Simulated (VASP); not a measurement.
```xyz
2
Lattice="0.0000 3.2475 3.2475 3.2475 0.0000 3.2475 3.2475 3.2475 0.0000" Properties=species:S:1:pos:R:3 pbc="T T T"
Sn     0.0000     0.0000     0.0000
Sn     1.6238     1.6238     1.6238
```

Computed with PBE GGA with D4 dispersion, VASP's PBE PAW potentials (set 64) (plane waves; VASP). Settings: 520 eV cut-off, 10×10×10 Γ-centred mesh, first-order Methfessel-Paxton smearing of 0.10 eV, potentials Sn_d.

**Question.** Give the stress tensor in GPa (positive for a compressed cell).

**Answer.** 
```
1.31  0.00  0.00
0.00  1.31  0.00
0.00  0.00  1.31
```
The pressure is its mean diagonal, 1.31 GPa.

The compound is Sn in the diamond structure, grey tin, stable below 13 °C. This cell is one point of a volume scan, at 0.97 of the reference volume.
